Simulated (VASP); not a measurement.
OSZICAR of a VASP run on CoGa:

OSZICAR:
```
...
RMM:   8    -0.821691965120E+02    0.30934E-02   -0.78968E-04   197   0.114E-01    0.868E-01
RMM:   9    -0.821680238574E+02    0.11727E-02   -0.50769E-04   205   0.916E-02    0.507E-01
RMM:  10    -0.821674232708E+02    0.60059E-03   -0.24722E-04   190   0.658E-02    0.531E-01
RMM:  11    -0.821669907196E+02    0.43255E-03   -0.10636E-04   170   0.421E-02    0.280E-01
RMM:  12    -0.821668392725E+02    0.15145E-03   -0.57949E-05   173   0.294E-02    0.329E-01
RMM:  13    -0.821667277435E+02    0.11153E-03   -0.33456E-05   155   0.229E-02    0.224E-01
RMM:  14    -0.821666556820E+02    0.72061E-04   -0.96818E-06   118   0.131E-02    0.202E-01
RMM:  15    -0.821666309616E+02    0.24720E-04   -0.41869E-06   117   0.936E-03    0.176E-01
RMM:  16    -0.821665931309E+02    0.37831E-04   -0.41474E-06   113   0.744E-03    0.123E-01
RMM:  17    -0.821665775773E+02    0.15554E-04   -0.30264E-06   113   0.742E-03    0.111E-01
RMM:  18    -0.821665617301E+02    0.15847E-04   -0.28854E-06    89   0.629E-03    0.626E-02
RMM:  19    -0.821665525265E+02    0.92037E-05   -0.32347E-06   110   0.699E-03
     45 T=   650. E= -.82814970E+02 F= -.82166553E+02 E0= -.82024086E+02  EK= 0.12611E+01 SP= -.19E+01 SK= 0.25E-02
       N       E                     dE             d eps       ncg     rms          rms(c)
DAV:   1    -0.821233340908E+02    0.43228E-01   -0.10823E-03   188   0.704E-01    0.618E-01
RMM:   2    -0.825319055474E+02   -0.40857E+00   -0.10848E-01   210   0.119E+00    0.110E+01
RMM:   3    -0.822522038078E+02    0.27970E+00   -0.70428E-02   221   0.112E+00    0.446E+00
RMM:   4    -0.821739755228E+02    0.78228E-01   -0.23421E-02   216   0.648E-01    0.328E+00
RMM:   5    -0.821472551181E+02    0.26720E-01   -0.74031E-03   191   0.374E-01    0.230E+00
RMM:   6    -0.821351824680E+02    0.12073E-01   -0.31803E-03   189   0.235E-01    0.179E+00
RMM:   7    -0.821283127521E+02    0.68697E-02   -0.14957E-03   183   0.164E-01    0.964E-01
RMM:   8    -0.821252553215E+02    0.30574E-02   -0.83329E-04   190   0.115E-01    0.839E-01
RMM:   9    -0.821242158534E+02    0.10395E-02   -0.45355E-04   202   0.864E-02    0.544E-01
RMM:  10    -0.821234896643E+02    0.72619E-03   -0.25223E-04   186   0.654E-02    0.485E-01
RMM:  11    -0.821231182498E+02    0.37141E-03   -0.94340E-05   176   0.380E-02    0.291E-01
RMM:  12    -0.821229709900E+02    0.14726E-03   -0.55666E-05   165   0.289E-02    0.320E-01
RMM:  13    -0.821228962054E+02    0.74785E-04   -0.31135E-05   141   0.200E-02    0.243E-01
RMM:  14    -0.821228450735E+02    0.51132E-04   -0.12760E-05   111   0.143E-02    0.243E-01
RMM:  15    -0.821227954322E+02    0.49641E-04   -0.38178E-06   116   0.854E-03    0.182E-01
RMM:  16    -0.821227724194E+02    0.23013E-04   -0.27499E-06   109   0.701E-03    0.177E-01
RMM:  17    -0.821227397438E+02    0.32676E-04   -0.28516E-06   112   0.635E-03    0.117E-01
RMM:  18    -0.821227216698E+02    0.18074E-04   -0.32895E-06   117   0.708E-03    0.102E-01
RMM:  19    -0.821227098995E+02    0.11770E-04   -0.22774E-06    88   0.597E-03    0.662E-02
RMM:  20    -0.821226987847E+02    0.11115E-04   -0.47794E-06   116   0.758E-03    0.130E-02
RMM:  21    -0.821226975248E+02    0.12600E-05   -0.22100E-06   109   0.666E-03
     46 T=   633. E= -.82814963E+02 F= -.82122698E+02 E0= -.81980473E+02  EK= 0.12271E+01 SP= -.19E+01 SK= 0.36E-03
       N       E                     dE             d eps       ncg     rms          rms(c)
DAV:   1    -0.820807005339E+02    0.41998E-01   -0.83491E-04   188   0.676E-01    0.300E-01
RMM:   2    -0.821939333521E+02   -0.11323E+00   -0.25805E-02   210   0.580E-01    0.707E+00
RMM:   3    -0.821434859716E+02    0.50447E-01   -0.18718E-02   219   0.558E-01    0.326E+00
RMM:   4    -0.821067788623E+02    0.36707E-01   -0.10523E-02   204   0.434E-01    0.235E+00
RMM:   5    -0.820909652087E+02    0.15814E-01   -0.37462E-03   183   0.267E-01    0.127E+00
RMM:   6    -0.820867119598E+02    0.42532E-02   -0.17434E-03   194   0.175E-01    0.136E+00
RMM:   7    -0.820836640516E+02    0.30479E-02   -0.79890E-04   183   0.120E-01    0.728E-01
RMM:   8    -0.820820443100E+02    0.16197E-02   -0.42465E-04   193   0.858E-02    0.665E-01
RMM:   9    -0.820813837952E+02    0.66051E-03   -0.27440E-04   200   0.664E-02    0.368E-01
RMM:  10    -0.820809829053E+02    0.40089E-03   -0.14591E-04   194   0.485E-02    0.363E-01
RMM:  11    -0.820807842883E+02    0.19862E-03   -0.55444E-05   160   0.307E-02    0.214E-01
RMM:  12    -0.820807171513E+02    0.67137E-04   -0.28349E-05   140   0.204E-02    0.242E-01
RMM:  13    -0.820806620100E+02    0.55141E-04   -0.14473E-05   105   0.149E-02    0.173E-01
RMM:  14    -0.820806284477E+02    0.33562E-04   -0.40843E-06   103   0.916E-03    0.162E-01
RMM:  15    -0.820806114010E+02    0.17047E-04   -0.18133E-06    98   0.619E-03    0.135E-01
RMM:  16    -0.820805890683E+02    0.22333E-04   -0.23533E-06    98   0.579E-03    0.983E-02
RMM:  17    -0.820805778591E+02    0.11209E-04   -0.18965E-06   103   0.583E-03    0.800E-02
RMM:  18    -0.820805669306E+02    0.10929E-04   -0.25636E-06   104   0.587E-03    0.348E-02
RMM:  19    -0.820805632472E+02    0.36834E-05   -0.19603E-06    93   0.589E-03
     47 T=   612. E= -.82814946E+02 F= -.82080563E+02 E0= -.81938575E+02  EK= 0.11865E+01 SP= -.19E+01 SK= 0.63E-04
       N       E                     dE             d eps       ncg     rms          rms(c)
DAV:   1    -0.820402974539E+02    0.40269E-01   -0.36785E-04   180   0.664E-01    0.105E-01
RMM:   2    -0.820543395369E+02   -0.14042E-01   -0.35026E-03   212   0.214E-01    0.264E+00
RMM:   3    -0.820495911597E+02    0.47484E-02   -0.24009E-03   187   0.199E-01    0.131E+00
RMM:   4    -0.820442779761E+02    0.53132E-02   -0.15412E-03   181   0.166E-01    0.882E-01
RMM:   5    -0.820419497983E+02    0.23282E-02   -0.58973E-04   178   0.105E-01    0.566E-01
RMM:   6    -0.820412446128E+02    0.70519E-03   -0.26091E-04   185   0.684E-02    0.520E-01
RMM:   7    -0.820408077588E+02    0.43685E-03   -0.13821E-04   186   0.493E-02    0.313E-01
RMM:   8    -0.820405305446E+02    0.27721E-03   -0.78141E-05   174   0.358E-02    0.255E-01
RMM:   9    -0.820404072917E+02    0.12325E-03   -0.48392E-05   156   0.274E-02    0.141E-01
RMM:  10    -0.820403438576E+02    0.63434E-04   -0.33212E-05   117   0.210E-02    0.123E-01
RMM:  11    -0.820403088503E+02    0.35007E-04   -0.14926E-05    88   0.154E-02    0.673E-02
RMM:  12    -0.820402984125E+02    0.10438E-04   -0.37628E-06    72   0.900E-03    0.700E-02
RMM:  13    -0.820402918730E+02    0.65395E-05   -0.13995E-06    73   0.585E-03
     48 T=   589. E= -.82814946E+02 F= -.82040292E+02 E0= -.81898571E+02  EK= 0.11412E+01 SP= -.19E+01 SK= 0.90E-03
       N       E                     dE             d eps       ncg     rms          rms(c)
DAV:   1    -0.820019766285E+02    0.38322E-01   -0.53724E-04   180   0.657E-01    0.216E-01
RMM:   2    -0.820611190364E+02   -0.59142E-01   -0.13620E-02   211   0.423E-01    0.527E+00
RMM:   3    -0.820376499094E+02    0.23469E-01   -0.10020E-02   221   0.406E-01    0.248E+00
RMM:   4    -0.820165920514E+02    0.21058E-01   -0.59810E-03   194   0.325E-01    0.171E+00
RMM:   5    -0.820071500384E+02    0.94420E-02   -0.20764E-03   179   0.202E-01    0.832E-01
RMM:   6    -0.820048998713E+02    0.22502E-02   -0.92796E-04   206   0.125E-01    0.957E-01
RMM:   7    -0.820035441817E+02    0.13557E-02   -0.46040E-04   182   0.899E-02    0.567E-01
RMM:   8    -0.820027210276E+02    0.82315E-03   -0.25101E-04   196   0.656E-02    0.488E-01
RMM:   9    -0.820022983827E+02    0.42264E-03   -0.13368E-04   187   0.474E-02    0.243E-01
RMM:  10    -0.820021199064E+02    0.17848E-03   -0.77542E-05   182   0.342E-02    0.267E-01
RMM:  11    -0.820020076168E+02    0.11229E-03   -0.38994E-05   137   0.246E-02    0.153E-01
RMM:  12    -0.820019771851E+02    0.30432E-04   -0.13502E-05    80   0.144E-02    0.185E-01
RMM:  13    -0.820019433477E+02    0.33837E-04   -0.43995E-06    83   0.981E-03    0.119E-01
RMM:  14    -0.820019272984E+02    0.16049E-04   -0.20847E-06    97   0.651E-03    0.124E-01
RMM:  15    -0.820019164159E+02    0.10882E-04   -0.98418E-07    85   0.466E-03    0.937E-02
RMM:  16    -0.820019048563E+02    0.11560E-04   -0.15270E-06    99   0.473E-03    0.738E-02
RMM:  17    -0.820018986862E+02    0.61702E-05   -0.98754E-07    84   0.448E-03
     49 T=   564. E= -.82814923E+02 F= -.82001899E+02 E0= -.81860404E+02  EK= 0.10931E+01 SP= -.19E+01 SK= 0.22E-02
       N       E                     dE             d eps       ncg     rms          rms(c)
DAV:   1    -0.819656052829E+02    0.36300E-01   -0.40425E-04   180   0.651E-01    0.303E-01
RMM:   2    -0.820754174495E+02   -0.10981E+00   -0.26517E-02   210   0.590E-01    0.677E+00
RMM:   3    -0.820218897153E+02    0.53528E-01   -0.18415E-02   218   0.558E-01    0.305E+00
RMM:   4    -0.819880737838E+02    0.33816E-01   -0.95142E-03   204   0.408E-01    0.210E+00
RMM:   5    -0.819744922024E+02    0.13582E-01   -0.32921E-03   178   0.247E-01    0.127E+00
RMM:   6    -0.819710748730E+02    0.34173E-02   -0.14711E-03   197   0.162E-01    0.128E+00
RMM:   7    -0.819685497459E+02    0.25251E-02   -0.78091E-04   186   0.119E-01    0.784E-01
RMM:   8    -0.819669185180E+02    0.16312E-02   -0.44636E-04   201   0.877E-02    0.627E-01
RMM:   9    -0.819661912732E+02    0.72724E-03   -0.26087E-04   195   0.668E-02    0.346E-01
RMM:  10    -0.819658418966E+02    0.34938E-03   -0.13729E-04   191   0.475E-02    0.335E-01
RMM:  11    -0.819656513314E+02    0.19057E-03   -0.61816E-05   163   0.325E-02    0.208E-01
RMM:  12    -0.819655888815E+02    0.62450E-04   -0.30085E-05   118   0.198E-02    0.224E-01
RMM:  13    -0.819655290059E+02    0.59876E-04   -0.11258E-05   103   0.137E-02    0.148E-01
RMM:  14    -0.819655007861E+02    0.28220E-04   -0.39478E-06   109   0.881E-03    0.146E-01
RMM:  15    -0.819654842052E+02    0.16581E-04   -0.18352E-06    90   0.615E-03    0.112E-01
RMM:  16    -0.819654679515E+02    0.16254E-04   -0.21683E-06    97   0.561E-03    0.877E-02
RMM:  17    -0.819654596974E+02    0.82541E-05   -0.15555E-06   105   0.535E-03
     50 T=   538. E= -.82814927E+02 F= -.81965460E+02 E0= -.81824234E+02  EK= 0.10440E+01 SP= -.19E+01 SK= 0.34E-02
```

Question: Which electronic solver shows in the log?

Answer: Each ionic step shown in full opens with blocked Davidson (DAV) and then goes on with RMM-DIIS (RMM). The INCAR had ALGO = Fast.

Question: How was spin treated?

Answer: Without spin polarisation: there is no mag entry.

Question: Can the final energy be trusted as converged?

Answer: Only electronically: the last step's loop reached EDIFF = 1E-5 within NELM = 100 (PBE). The energy is that of one snapshot of molecular dynamics, not of a relaxed structure, and the run used the Γ point alone for a 16-atom cell of a metal, which is too coarse for a converged energy.

The cell is a supercell, built from CoGa (CsCl type). Its lattice is the typed one, not relaxed at this level. The run is not spin-polarised, so no magnetic state was tried.
